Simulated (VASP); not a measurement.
Calculation: LDA (Ceperley-Alder, Perdew-Zunger), VASP's LDA PAW potentials (set 64) (plane waves; VASP).

A VASP calculation is set up with these files.

**POSCAR**
```
Au
2.7845170
 -0.5773502867   0.5773502867   0.5773502867
  0.5773502867  -0.5773502867   0.5773502867
  0.5773502867   0.5773502867  -0.5773502867
Au
1
Cart
  0.0000000000   0.0000000000   0.0000000000
```

INCAR:
```
ALGO=Normal
EDIFF=1E-7
ENCUT=400
ICHARG=11
ISMEAR=0
LASPH=.TRUE.
LCHARG=.FALSE.
LMAXMIX=6
LORBIT=11
LREAL=.FALSE.
LWAVE=.FALSE.
NELM=100
PREC=Accurate
SIGMA=0.05
SYSTEM=Au
```

**KPOINTS**
```
k-points along high-symmetry lines
15
Line-mode
Reciprocal
  0.000000   0.000000   0.000000 ! GAMMA
  0.500000  -0.500000   0.500000 ! H

  0.500000  -0.500000   0.500000 ! H
  0.000000   0.000000   0.500000 ! N

  0.000000   0.000000   0.500000 ! N
  0.000000   0.000000   0.000000 ! GAMMA

  0.000000   0.000000   0.000000 ! GAMMA
  0.250000   0.250000   0.250000 ! P

  0.250000   0.250000   0.250000 ! P
  0.500000  -0.500000   0.500000 ! H

  0.250000   0.250000   0.250000 ! P
  0.000000   0.000000   0.500000 ! N
```

POTCAR, in this order: Au (LDA.64 set). Program: vasp_std. Read from the step before: CHGCAR.

What VASP printed:

**OUTCAR**
```
 ion  position               nearest neighbor table
   1  0.000  0.000  0.000-
  LATTYP: Found a body centered cubic cell.
 ALAT       =     3.2152833766
 Subroutine PRICEL returns:
 Original cell was already a primitive cell.
 Subroutine GETGRP returns: Found 48 space group operations
The static configuration has the point symmetry O_h .
The dynamic configuration has the point symmetry O_h .
 Subroutine INISYM returns: Found 48 space group operations
   k-points           NKPTS =     90   k-points in BZ     NKDIM =     90   number of bands    NBANDS=      9
   number of dos      NEDOS =    301   number of ions     NIONS =      1
   total plane-waves  NPLWV =   5832
   dimension x,y,z NGX =    18 NGY =   18 NGZ =   18
   dimension x,y,z NGXF=    36 NGYF=   36 NGZF=   36
   ions per type =               1
   PREC   = accura    normal or accurate (medium, high low for compatibility)
   ISTART =      0    job   : 0-new  1-cont  2-samecut
   ICHARG =     11    charge: 1-file 2-atom 10-const
   ISPIN  =      1    spin polarized calculation?
   LNONCOLLINEAR =      F non collinear calculations
   LSORBIT =      F    spin-orbit coupling
   INIWAV =      1    electr: 0-lowe 1-rand  2-diag
   ENCUT  =  400.0 eV  29.40 Ry    5.42 a.u.   4.54  4.54  4.54*2*pi/ulx,y,z
   NELM   =    100;   NELMIN=  2; NELMDL= -5     # of ELM steps
   EDIFF  = 0.1E-06   stopping-criterion for ELM
   LREAL  =      F    real-space projection
   NLSPLINE    = F    spline interpolate recip. space projectors
   LMAXMIX     =    6 max onsite mixed and CHGCAR
   VOSKOWN=      0    Vosko Wilk Nusair interpolation
   EDIFFG = 0.1E-05   stopping-criterion for IOM
   NSW    =      0    number of steps for IOM
   NBLOCK =      1;   KBLOCK =      1    inner block; outer block
   IBRION =     -1    ionic relax: 0-MD 1-quasi-New 2-CG
   NFREE  =      0    steps in history (QN), initial steepest desc. (CG)
   ISIF   =      2    stress and relaxation
   ISYM   =      2    0-nonsym 1-usesym 2-fastsym
   TEIN   =    0.0    initial temperature
   TEBEG  =    0.0;   TEEND  =   0.0 temperature during run
   SMASS  =  -3.00    Nose mass-parameter (am)
...
```

**OSZICAR**
```
       N       E                     dE             d eps       ncg     rms          rms(c)
DAV:   1     0.333374255692E+02    0.33337E+02   -0.51064E+03  1932   0.868E+02
DAV:   2    -0.398511275233E+01   -0.37323E+02   -0.34153E+02  1695   0.175E+02
DAV:   3    -0.425247257633E+01   -0.26736E+00   -0.26722E+00  1845   0.149E+01
DAV:   4    -0.425326547018E+01   -0.79289E-03   -0.79288E-03  1709   0.868E-01
DAV:   5    -0.425327146799E+01   -0.59978E-05   -0.59971E-05  1802   0.770E-02
DAV:   6    -0.425327152472E+01   -0.56726E-07   -0.57293E-07  1695   0.724E-03
   1 F= -.42532715E+01 E0= -.42529728E+01  d E =-.597414E-03
```

OUTCAR:
```
 val. band max:       10.7668386509   @ k =   0.1786   0.1786   0.1786

 cond. band min:      10.7943090885   @ k =   0.0714   0.0714   0.4286



 k-point     1 :       0.0000    0.0000    0.0000
  band No.  band energies     occupation
      1      -0.4555      2.00000
      2       4.6813      2.00000
      3       4.6813      2.00000
      4       4.6813      2.00000
      5       6.7295      2.00000
      6       6.7295      2.00000
      7      26.1868      0.00000
      8      26.1868      0.00000
      9      26.1868      0.00000

 k-point     2 :       0.0357   -0.0357    0.0357
  band No.  band energies     occupation
      1      -0.3585      2.00000
      2       4.6846      2.00000
      3       4.6846      2.00000
      4       4.7161      2.00000
      5       6.6663      2.00000
      6       6.7533      2.00000
      7      26.1248      0.00000
      8      26.3141      0.00000
      9      26.3141      0.00000

 k-point     3 :       0.0714   -0.0714    0.0714
  band No.  band energies     occupation
      1      -0.0715      2.00000
      2       4.6979      2.00000
      3       4.6979      2.00000
      4       4.8193      2.00000
      5       6.4821      2.00000
      6       6.8210      2.00000
      7      25.9694      0.00000
      8      26.6679      0.00000
      9      26.6679      0.00000

 k-point     4 :       0.1071   -0.1071    0.1071
  band No.  band energies     occupation
      1       0.3923      2.00000
      2       4.7313      2.00000
      3       4.7313      2.00000
      4       4.9878      2.00000
      5       6.1926      2.00000
      6       6.9229      2.00000
      7      25.7855      0.00000
      8      27.1274      0.00000
      9      27.1276      0.00000

 k-point     5 :       0.1429   -0.1429    0.1429
  band No.  band energies     occupation
      1       1.0079      2.00000
      2       4.7986      2.00000
      3       4.7986      2.00000
      4       5.2164      2.00000
...
```

The density is held fixed in this step, so its total energy and stress have no physical meaning. This crystal is a metal: the printed valence band maximum and conduction band minimum are only levels on either side of the Fermi level at the sampled k-points, and the space between them is no band gap. Unless said otherwise, spin-orbit coupling is left out, though it shifts the bands of the heavy elements here.

The structure comes from a computed database's Au entry (Im-3m). It is a hypothetical body-centred cubic phase: gold is face-centred cubic at ambient conditions, so these aren't the bands of ordinary gold. It was relaxed first, which changed the volume by -9 %.
